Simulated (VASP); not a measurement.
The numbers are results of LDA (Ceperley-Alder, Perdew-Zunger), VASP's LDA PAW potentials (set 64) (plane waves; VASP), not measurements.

Input for VASP

**KPOINTS**
```
k-points along high-symmetry lines
12
Line-mode
Reciprocal
  0.000000   0.000000   0.000000 ! GAMMA
 -0.500000  -0.500000  -0.500000 ! T

 -0.500000  -0.500000  -0.500000 ! T
 -0.500000  -0.187668  -0.812333 ! H_2

 -0.187667   0.187668  -0.500000 ! H_0
  0.000000   0.000000  -0.500000 ! L

  0.000000   0.000000  -0.500000 ! L
  0.000000   0.000000   0.000000 ! GAMMA

  0.000000   0.000000   0.000000 ! GAMMA
  0.000000   0.343834  -0.343834 ! S_0

 -0.343834   0.000000  -0.656166 ! S_2
 -0.500000   0.000000  -0.500000 ! F

 -0.500000   0.000000  -0.500000 ! F
  0.000000   0.000000   0.000000 ! GAMMA
```

### INCAR
```
ALGO = Normal
EDIFF = 1E-7
ENCUT = 400
ICHARG = 11
ISMEAR = 0
LASPH = .True.
LCHARG = .False.
LMAXMIX = 4
LORBIT = 11
LREAL = .False.
LWAVE = .False.
NELM = 100
PREC = Accurate
SIGMA = 0.05
SYSTEM = Ga2BiAs
```

**POSCAR**
```
Ga2BiAs
7.3066570
  0.2865727205   0.1654528618   0.9436638304
 -0.2865727205   0.1654528618   0.9436638304
  0.0000000000  -0.3309057237   0.9436638304
Ga Bi As
2 1 1
direct
  0.1169534614   0.1169534614   0.1169534614
  0.6321872556   0.6321872556   0.6321872556
  0.5011771579   0.5011771579   0.5011771579
  0.9996721251   0.9996721251   0.9996721251
```

POTCAR, in this order: Ga_d Bi_d As (LDA.64 set). Program: vasp_std. Read from the step before: CHGCAR.

Output of the run:

File OSZICAR:
```
       N       E                     dE             d eps       ncg     rms          rms(c)
DAV:   1     0.353714622792E+03    0.35371E+03   -0.20830E+04  4542   0.216E+03
DAV:   2     0.285583029273E+02   -0.32516E+03   -0.32010E+03  4619   0.483E+02
DAV:   3    -0.122190177282E+02   -0.40777E+02   -0.39636E+02  5401   0.159E+02
DAV:   4    -0.140078609804E+02   -0.17888E+01   -0.17420E+01  5389   0.336E+01
DAV:   5    -0.140745553627E+02   -0.66694E-01   -0.66430E-01  6625   0.603E+00
DAV:   6    -0.140768391112E+02   -0.22837E-02   -0.22827E-02  6221   0.104E+00
DAV:   7    -0.140768861473E+02   -0.47036E-04   -0.47025E-04  6574   0.128E-01
DAV:   8    -0.140768874428E+02   -0.12955E-05   -0.12952E-05  6683   0.217E-02
DAV:   9    -0.140768874813E+02   -0.38513E-07   -0.38040E-07  4709   0.339E-03
   1 F= -.14076887E+02 E0= -.14075435E+02  d E =-.290425E-02
```

OUTCAR:
```
 val. band max:        4.7310339575   @ k =  -0.3636   0.0000  -0.3636

 cond. band min:       4.7452740022   @ k =  -0.0909   0.0000  -0.0909



 k-point     1 :       0.0000    0.0000    0.0000
  band No.  band energies     occupation
      1     -17.8294      2.00000
      2     -17.8270      2.00000
      3     -17.8270      2.00000
      4     -17.7730      2.00000
      5     -17.7730      2.00000
      6     -10.8999      2.00000
      7     -10.8606      2.00000
      8     -10.8606      2.00000
      9     -10.8150      2.00000
     10     -10.8150      2.00000
     11     -10.5355      2.00000
     12     -10.4761      2.00000
     13     -10.4761      2.00000
     14     -10.4334      2.00000
     15     -10.4334      2.00000
     16      -8.2291      2.00000
     17      -6.7187      2.00000
     18      -2.2216      2.00000
     19       2.9502      2.00000
     20       2.9502      2.00000
     21       3.4834      2.00000
     22       4.3206      2.00000
     23       5.0213      0.00000
     24       5.0213      0.00000
     25       5.0611      0.00000
     26       7.5765      0.00000
     27       7.5972      0.00000

 k-point     2 :      -0.0455   -0.0455   -0.0455
  band No.  band energies     occupation
      1     -17.8294      2.00000
      2     -17.8270      2.00000
      3     -17.8270      2.00000
      4     -17.7730      2.00000
      5     -17.7730      2.00000
      6     -10.8999      2.00000
      7     -10.8606      2.00000
      8     -10.8606      2.00000
      9     -10.8149      2.00000
     10     -10.8149      2.00000
     11     -10.5356      2.00000
     12     -10.4761      2.00000
     13     -10.4761      2.00000
     14     -10.4334      2.00000
     15     -10.4334      2.00000
     16      -8.2238      2.00000
     17      -6.7310      2.00000
     18      -2.1981      2.00000
     19       2.9521      2.00000
     20       2.9521      2.00000
     21       3.3967      2.00000
     22       4.3239      2.00000
...
```

The density is held fixed in this step, so its total energy and stress have no physical meaning. The bands are metallic at this level: the "val. band max" and "cond. band min" lines only give the levels just below and above the Fermi level on this path, not the edges of a gap. Unless said otherwise, spin-orbit coupling is left out, though it shifts the bands of the heavy elements here.

The structure comes from a computed database's Ga2BiAs entry (R3m); how it stands against other phases isn't given here. It was relaxed first, which changed the volume by -9 %.
